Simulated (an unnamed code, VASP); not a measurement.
**HfSeS in two plane-wave programs**

Wanted: the spread between two codes on one cell, functional and k mesh. The cell is taken from a series of runs on this material, whose earlier steps may have relaxed, scaled, displaced or heated it; both programs get it as it stands.

Main program and level: unnamed code; plane waves, with VASP 6.6.1 beside it; LDA.

### Step 1. Starting point

The cell holds 3 atoms: 1 Hf, 1 S and 1 Se. Its edges and angles: a = 3.547 Å, b = 3.547 Å, c = 30.000 Å, α = 90.0°, β = 90.0°, γ = 120.0°. Vacuum lies along c.

### Step 2. The unnamed code: zone-centre phonons, LDA

The unnamed code runs on its PAW soft_1 files.

Second derivatives magnify differences that forces hide, and they need a tight electronic threshold.

input.yaml reads:

```yaml
crystal:
  lattice:
    - [3.5466921255, 0.0, 0.0]
    - [-1.7733460627, 3.0715254801, 0.0]
    - [0.0, 0.0, 30.0]
  atoms:
    - { symbol: Hf, position: [0.0, 0.0, 0.3347233286] }
    - { symbol: S, position: [0.3333333333, 0.6666666667, 0.3819666858] }
    - { symbol: Se, position: [0.6666666667, 0.3333333333, 0.2799766522] }
  periodic: [true, true, false]
kpoints:
  mp_grid: { grid: [12, 12, 1] }
hamiltonian:
  xc: lda
  pseudopotentials: { kind: paw, paw: { folder: soft_1 }, xc_functional: pbe }
scf:
  occupations: { method: gaussian, width: 0.02 }
output:
  eigenvalues: true
phonons:
  method: dfpt
```

Started as:

```
dft run input.yaml --threads 8 --pin off --max-ram 16384MiB --backend cpu --events-out ev --progress --plain --runs-dir out
```

Numbers of over 12 decimals in the logs are rounded to 6 here.

What it wrote:

```text
Engine: dft, aarch64-unknown-linux-gnu
Pseudopotentials: kind: paw
Pseudopotential: Hf, paw, valence charge 26, recommended cutoff 420 eV (normal), soft_1/Hf.paw
Pseudopotential: S, paw, valence charge 6, recommended cutoff 420 eV (normal), soft_1/S.paw
Pseudopotential: Se, paw, valence charge 16, recommended cutoff 420 eV (normal), soft_1/Se.paw
Functional definition: SPW92
  exchange = slater_x
  correlation = pw_c
Crystal: 3 atoms, lattice volume = 326.813 Å³
Basis set: ecut = 420 eV, 6311 PW (Γ), exchange–correlation on 48×48×432 points (8 copies of the dense FFT grid, shifted against one another)
Bands: 29, of which v1, the nominal top of the filled ones, is band 24 counted from 1 (23 counted from 0)
Symmetry: 6 space group operations
k-points: 43 of 144 (irreducible under 2 space group operations, time reversal used)
Non-local potential: Hf, projectors of the file, l = 0: 3, l = 1: 2, l = 2: 2, l = 3: 3
Non-local potential: S, projectors of the file, l = 0: 2, l = 1: 2, l = 2: 1
Non-local potential: Se, projectors of the file, l = 0: 2, l = 1: 2, l = 2: 3, l = 3: 1
PAW form: soft (Blöchl's): semilocal exchange-correlation on the pseudo side does not see the compensation charge
PAW frozen core: Hf, regenerated for the run's functional, and the local potential with it (the file was generated under x = pbe(κ = 0.804, μ = 0.219515), c = pbe(β = 0.066725))
PAW frozen core: S, regenerated for the run's functional, and the local potential with it (the file was generated under x = pbe(κ = 0.804, μ = 0.219515), c = pbe(β = 0.066725))
PAW frozen core: Se, regenerated for the run's functional, and the local potential with it (the file was generated under x = pbe(κ = 0.804, μ = 0.219515), c = pbe(β = 0.066725))
PAW one-centre angular grid: Hf, 590 points (default); XC on 64 Gauss nodes
PAW one-centre angular grid: S, 110 points (default); XC on 64 Gauss nodes
PAW one-centre angular grid: Se, 590 points (default); XC on 64 Gauss nodes
Initial density: superposition of atomic densities (neutral atoms: chi_scale 0, normalization atom)
Initial wavefunctions: pseudopotential atomic-orbital guess
Functional: x = slater, c = lda
SCF iter   1: F=—  HF=-21735.160194 eV  |F-HF|=—  |Δ(HF+E_count)|=         —  Δρ=2.04e-2  dr2=1.99e0  ethr=3.10e-3  ⟨swp⟩=15.5  Hψ=8991  notcnv=0
preconditioner: auto → Resta (q_TF=auto, 1.982 Å⁻¹)  ε∞=1.9  [insulator: Δε(μ)=0.895 eV  Ē_g=11.953 eV  σ=0.020 eV  W_gap=1.00  n_scr=18 (ndim 8)  ℏωp=11.3 eV  f_vac=0.773  D(μ)=0.00/eV (n_scr^D=0)  ε∞_Penn≈1.9  vacuum switching on, ρ_ref=1.0e-2 e/Å³]
SCF iter   2: F=—  HF=-21734.540224 eV  |F-HF|=—  |Δ(HF+E_count)|=   6.20e-1  Δρ=7.53e-3  dr2=2.60e-1  ethr=3.10e-3  ⟨swp⟩=4.7  Hψ=2972  notcnv=0  defer=43
SCF iter   3: F=—  HF=-21734.494738 eV  |F-HF|=—  |Δ(HF+E_count)|=   4.55e-2  Δρ=4.27e-3  dr2=1.02e-1  ethr=5.42e-4  ⟨swp⟩=4.2  Hψ=2820  notcnv=0  defer=43
SCF iter   4: F=—  HF=-21734.477183 eV  |F-HF|=—  |Δ(HF+E_count)|=   1.76e-2  Δρ=1.80e-3  dr2=2.16e-2  ethr=2.13e-4  ⟨swp⟩=4.1  Hψ=2447  notcnv=0  defer=43
SCF iter   5: F=—  HF=-21734.480919 eV  |F-HF|=—  |Δ(HF+E_count)|=   3.74e-3  Δρ=1.35e-3  dr2=5.22e-2  ethr=4.50e-5  ⟨swp⟩=4.6  Hψ=2680  notcnv=0  defer=43  recentre
SCF iter   6: F=—  HF=-21734.475923 eV  |F-HF|=—  |Δ(HF+E_count)|=   5.00e-3  Δρ=8.58e-4  dr2=4.77e-3  ethr=4.50e-5  ⟨swp⟩=4.1  Hψ=2143  notcnv=0  defer=43
SCF iter   7: F=—  HF=-21734.475597 eV  |F-HF|=—  |Δ(HF+E_count)|=   3.26e-4  Δρ=2.11e-4  dr2=3.24e-4  ethr=9.94e-6  ⟨swp⟩=2.7  Hψ=1823  notcnv=0  defer=43
SCF iter   8: F=—  HF=-21734.475602 eV  |F-HF|=—  |Δ(HF+E_count)|=   4.58e-6  Δρ=6.50e-5  dr2=1.11e-5  ethr=6.74e-7  ⟨swp⟩=3.3  Hψ=2310  notcnv=0  defer=43
SCF iter   9: F=—  HF=-21734.475646 eV  |F-HF|=—  |Δ(HF+E_count)|=   4.39e-5  Δρ=9.92e-5  dr2=2.79e-5  ethr=2.31e-8  ⟨swp⟩=4.6  Hψ=3558  notcnv=0  defer=43
SCF iter  10: F=—  HF=-21734.475607 eV  |F-HF|=—  |Δ(HF+E_count)|=   3.84e-5  Δρ=2.57e-5  dr2=1.63e-6  ethr=2.31e-8  ⟨swp⟩=3.1  Hψ=2707  notcnv=0  defer=43
SCF iter  11: F=—  HF=-21734.475677 eV  |F-HF|=—  |Δ(HF+E_count)|=   6.98e-5  Δρ=5.69e-6  dr2=1.68e-7  ethr=3.39e-9  ⟨swp⟩=3.4  Hψ=2930  notcnv=0  defer=43
SCF iter  12: F=—  HF=-21734.475677 eV  |F-HF|=—  |Δ(HF+E_count)|=   2.70e-8  Δρ=3.09e-6  dr2=2.25e-8  ethr=3.50e-10  ⟨swp⟩=3.1  Hψ=2527  notcnv=0  defer=43
SCF iter  13: F=—  HF=-21734.475677 eV  |F-HF|=—  |Δ(HF+E_count)|=   3.29e-8  Δρ=6.21e-7  dr2=1.75e-9  ethr=4.69e-11  ⟨swp⟩=3.0  Hψ=2859  notcnv=0  defer=43
SCF iter  14: F=—  HF=-21734.475677 eV  |F-HF|=—  |Δ(HF+E_count)|=  8.88e-10  Δρ=1.62e-7  dr2=7.71e-10  ethr=3.64e-12  ⟨swp⟩=3.3  Hψ=2924  notcnv=0  defer=43
SCF iter  15: F=-21734.475677 eV  HF=-21734.475677 eV  |F-HF|=0.00e0  |Δ(HF+E_count)|=  1.53e-10  Δρ=3.82e-8  dr2=5.15e-12  ethr=1.00e-12  ⟨swp⟩=21.8  Hψ=11094  notcnv=0
SCF 1 converged in 15 iterations: F = -21734.475677 eV  dr2 = 5.15e-12
  greatest PAW one-centre occupation: 1.000 electrons in one spin orbital (limit 2), on the Se atom at site 2 (counted from 0), in its partial waves of l = 2
DFPT response loops at Γ: preconditioner auto → none (the input reference at scf.mixing.eps_inf says where Resta's filter doesn't serve); β = 0.50; Broyden in place of MSR1
SCF converged after 15 iterations
Free energy (F): -21734.475677 eV
Harris-Foulkes:  -21734.475677 eV  (|F-HF|=0.00e0)
Internal energy: -21734.475677 eV  (E = F + TS)
E sigma→0 (E₀):  -21734.475677 eV
Fermi energy:    -5.467346 eV
--- Per-component energies (eV) ---
  E_band       = -1308.917033
  E_kinetic    = 627.470261
  E_local      = -128766.607410  (includes V_loc(G=0)·N_el)
  E_nonlocal   = -240.252431
  E_hartree    = 63886.430391
  E_xc         = -438.233440
  E_vxc        = -429.624136  (∫ρ·V_xc dr)
  E_paw        = -10078.007965  (= ΣΔE_a)
  E_vpaw       = -272.763794  (= ΣTr[D̂ρ^β])
  E_aug_tail   = -0.000283  (compensation charges beyond the density's cutoff)
  E_ewald      = 53269.897554
  E_core_change = 4.827646  (= ΣΔE_core)
  E_smearing   = -0.000000  (= −TS)
  E_closure    = 0.000000  (closes the sum)
  Σ components = -21734.475677   (vs F -21734.475677, Δ=0.00e0)
--- Band table (eV; the first three rows and the last of 43) ---
  k-point 0: bands = [... 20 lower, -8.6493, -7.3179, -5.5794, -5.5794, -4.2228, -4.2228, -3.8024, -1.1112, ... 1 higher]
  k-point 1: bands = [... 20 lower, -8.6114, -7.0987, -6.2712, -5.8720, -4.2063, -3.8876, -3.5731, -1.0137, ... 1 higher]
  k-point 2: bands = [... 20 lower, -8.5284, -7.5530, -6.7676, -6.3325, -4.4621, -3.3146, -3.1719, -1.4107, ... 1 higher]
  k-point 42: bands = [... 20 lower, -9.0204, -8.5022, -8.3016, -7.5015, -3.7227, -3.2805, -1.8506, -1.0390, ... 1 higher]
--- Phonons (Γ-DFPT): 6 representative perturbations + reference, on 43 of 144 k-points (Σ response iterations 28) ---
  k mesh reduced under 2 symmetry operations, with k and −k counted as one. Each operation leaves every solved perturbation unchanged. A smaller set is not used because it would not reduce the number of displacements times k-points to solve
  ASR residual: 4.591e-5 → 0.000e0 eV/Å²; symmetrization residual: 2.368e-5 eV/Å²
  ASR residual per site (eV/Å²): 4.59e-5 3.20e-5 3.06e-5
  Γ frequencies (cm⁻¹): 0.00 0.00 0.00 106.25 106.25 229.73 232.59 232.59 325.13
  non-analytic LO–TO correction: not included (Born effective charges unavailable; polar crystals: no LO–TO splitting at Γ)
```

Wall time 50 s (8 threads of Arm Neoverse V1, shared host); peak memory 1.7 GiB.

(Continued in part 2 of 2.)

[Lines on the potential files, build, host, timing and source positions are cut from VASP's logs without a mark.]

[Logs are printed without paths, hosts, clocks, repeated set-up lines and the standing remarks that a program may print on its own settings, such as how far it seeks lower states.]

[Hosts, paths, dates, database ids (printed as entryN), source tags and the programs' standing remarks are cut or masked in the printed files.]

[VASP runs that did not converge can be left out without a line of their own.]
